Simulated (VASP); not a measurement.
Data:

```xyz
2
Lattice="0.0000 2.7110 2.7110 2.7110 0.0000 2.7110 2.7110 2.7110 0.0000" Properties=species:S:1:pos:R:3 pbc="T T T"
Li     0.0000     0.0000     0.0000
Br     2.7110     2.7110     2.7110
```

Computed with MS2 meta-GGA, VASP's PBE PAW potentials (set 64) (plane waves; VASP). Run with 520 eV cut-off, 9×9×9 Γ-centred mesh, tetrahedra with Blöchl corrections, potentials Li_sv Br.

**Question.** Tabulate the total density of states (states/eV per cell) against energy (eV; zero at the valence-band maximum or, without a gap, the Fermi level).

**Answer.** 
(E (eV), DOS (states/eV)): (-9.97, 0.00); (-9.13, 0.00); (-8.29, 0.00); (-7.57, 0.00); (-6.73, 0.00); (-5.89, 0.00); (-5.17, 0.00); (-4.33, 0.00); (-3.49, 0.00); (-2.65, 3.30); (-1.81, 1.46); (-1.09, 2.73); (-0.25, 2.26); (0.59, 0.00); (1.31, 0.00); (2.15, 0.00); (2.99, 0.00); (3.83, 0.00); (4.67, 0.00); (5.39, 0.00); (6.23, 0.01); (7.07, 0.74); (7.79, 2.21); (8.63, 0.94); (9.47, 1.53)
Within 2 eV below the valence-band maximum the largest weight inside VASP's projection spheres is Br p.

The compound is LiBr in the rock salt structure. It was relaxed first.
